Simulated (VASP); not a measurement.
VASP runs on Fe share one base input (LDA (Ceperley-Alder, Perdew-Zunger), plane waves, VASP's LDA PAW potentials (set 64)) and change the settings named in each case.

File POSCAR:
```
Fe
1
    4.0489500000     0.0000000000     0.0000000000
    2.0244750000     3.5064940000     0.0000000000
    0.0000000000     0.0000000000    19.4384000000
Fe
10
Direct
  0.7500000000   0.7500000000   0.3511860000
  0.4166670000   0.4166670000   0.3086670000
  0.4166670000   0.4166670000   0.4362240000
  0.0833330000   0.0833330000   0.3937050000
  0.0833330000   0.0833330000   0.5212620000
  0.7500000000   0.7500000000   0.4787430000
  0.7500000000   0.7500000000   0.6062950000
  0.4166670000   0.4166670000   0.5637810000
  0.4166670000   0.4166670000   0.6913330000
  0.0833330000   0.0833330000   0.6488140000
```

**INCAR**
```
! general
SYSTEM =Fe
PREC   =Accurate
ENCUT  =300
LREAL  =.False.   ! projection in real space or not
LASPH  =.True.   ! aspherical one-centre terms

! electronic loop
EDIFF  =1E-6
NELM   =100
ALGO   =Normal
LMAXMIX=4   ! l cut-off of mixed one-centre charges

! smearing
ISMEAR =0   ! Gaussian
SIGMA  =0.2

! spin
ISPIN  =2   ! spin-polarised

! ions
ISIF   =2   ! forces and stress, cell fixed

! output
LWAVE  =.False.
LCHARG =.False.
LORBIT =11   ! lm-projected
```

File KPOINTS:
```
Automatic mesh
0
Gamma
5 5 1
0 0 0
```

POTCAR, in this order: Fe (LDA.64 set). Program: vasp_std. The INCAR's line for the spin-polarised start is left out here.

```tsv
change	E(σ→0) (eV/atom)	largest force (eV/Å)	moment (μB)	−TS (eV)
base run	-8.4893	1.729	24.62	-0.2358
LMIXTAU = .TRUE., METAGGA = R2SCAN, POTCAR Fe (PBE.64 set)	-13.8651	0.800	28.04	-0.1593
ISMEAR = 1, SIGMA = 0.05	-8.4900	?	24.69	?
NBANDS = 40	-8.3507	1.349	0.00	0.0000
SIGMA = 0.15	-8.4897	1.736	24.69	-0.1260
KPOINTS 4×4×1 Γ-centred mesh	-8.4896	1.769	23.90	-0.2180
```

Task: Fill in the missing entries.

Result: 
- ISMEAR = 1, SIGMA = 0.05, largest force (eV/Å): 1.747
- ISMEAR = 1, SIGMA = 0.05, −TS (eV): 0.0007

Energies of different potentials or functionals have different zeros.  The cell holds a wide vacuum, so values per volume refer to the whole cell. The run has a spin-polarised start. With NBANDS = 40 the electrons fill every band of both spins, which forces the moment to zero: that row shows too few bands, not a non-magnetic state of Fe.

Left out are runs that ran out of time, are held back, or changed the cell or the kind of run, fixed moments of cells without a moment, rows past the twelfth, gaps on odd meshes, pressures of charged cells and columns that move by less than the noise.

The cell is a thin slab cut from bcc Fe, with vacuum.
